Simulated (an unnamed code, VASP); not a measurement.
# Two plane-wave programs on TeWSe

Contents of INCAR:

```
PREC     = Accurate       # precision mode
ENCUT    = 520            # plane-wave cutoff, eV
EDIFF    = 1E-6           # SCF threshold, eV
ISMEAR   = 0              # smearing method
SIGMA    = 0.01           # smearing width, eV
LREAL    = F              # projectors in reciprocal space
LASPH    = T              # aspherical terms in the spheres
NELM     = 60             # most SCF steps
ALGO     = Fast           # electronic algorithm
ISIF     = 2              # what is computed and relaxed
LWAVE    = F              # write WAVECAR
LCHARG   = T              # write CHGCAR
LDIPOL   = T            
IDIPOL   = 3            
DIPOL    = 0.5 0.5 0.500
GGA      = PE             # functional
IVDW     = 12             # dispersion correction
LELF     = T              # ELF
LVHAR    = T            
LVACPOTAV= T            
NBANDS   = 20             # bands
```

File KPOINTS:

```
regular mesh
0
Gamma
  12 12 1
```

Contents of POSCAR:

```
TeWSe
1.0
    3.5080000000      0.0000000000      0.0000000000
   -1.7540000000      3.0380171165      0.0000000000
    0.0000000000      0.0000000000     32.0000000000
W Se Te
1 1 1
Direct
    0.0000000000      0.0000000000      0.5030311486
    0.3333333333      0.6666666667      0.5513359832
    0.6666666667      0.3333333333      0.4453047332
```

Input for the unnamed code:

```yaml
crystal:
  lattice:
    - [3.508, 0.0, 0.0]
    - [-1.754, 3.0380171165, 0.0]
    - [0.0, 0.0, 32.0]
  atoms:
    - { symbol: W, position: [0.0, 0.0, 0.5030311486] }
    - { symbol: Se, position: [0.3333333333, 0.6666666667, 0.5513359832] }
    - { symbol: Te, position: [0.6666666667, 0.3333333333, 0.4453047332] }
  periodic: [true, true, false]
basis:
  ecutwfc: 420
kpoints:
  mp_grid: { grid: [12, 12, 1] }
hamiltonian:
  xc: pbe
  dispersion: d3bj
scf:
  occupations: { method: gaussian, width: 0.01 }
output:
  forces: true
  stress: true
  eigenvalues: true
```

Alike in both runs: task single point; functional PBE; dispersion D3(BJ); k mesh 12 × 12 × 1; occupations gaussian, width 0.01 eV; no spin polarisation.

|  | VASP | unnamed code |
| --- | --- | --- |
| version | VASP 6.6.1 | unnamed code |
| potentials or method | VASP PAW PBE potentials, release 64 (W_sv, Se, Te) | scalar-relativistic, plane waves, PAW |
| plane-wave cutoff (eV) | 520 | 420 |
| valence electrons in the cell | 26 | 46 |

```tsv
	VASP	unnamed code	unnamed code less VASP
gap on the k mesh at the Fermi level (eV)	none	none	-
rms of the force components (eV/Å)	0.193	0.184	-0.0094
work function, face that differs most (eV)	3.75	3.74	-0.006
```

Atom by atom the forces differ by 0.013 eV/Å (rms over components). A gap of «none» marks a metal or a gap that the smearing closes. The two sets of potentials don't hold the same shells in valence.

The runs have no spin-orbit coupling, so splittings on Te, W are missing.

Run times:

- unnamed code: 16 s of wall time on 1 thread of an Arm Neoverse V2, started by `dft run input.yaml --threads 1 --pin off --max-ram 3072MiB --backend cpu --events-out ev --progress --plain --runs-dir out`.

Each run was timed once on a shared host, so it is rough. A time includes anything else that the run computed. The unnamed code was a development build.
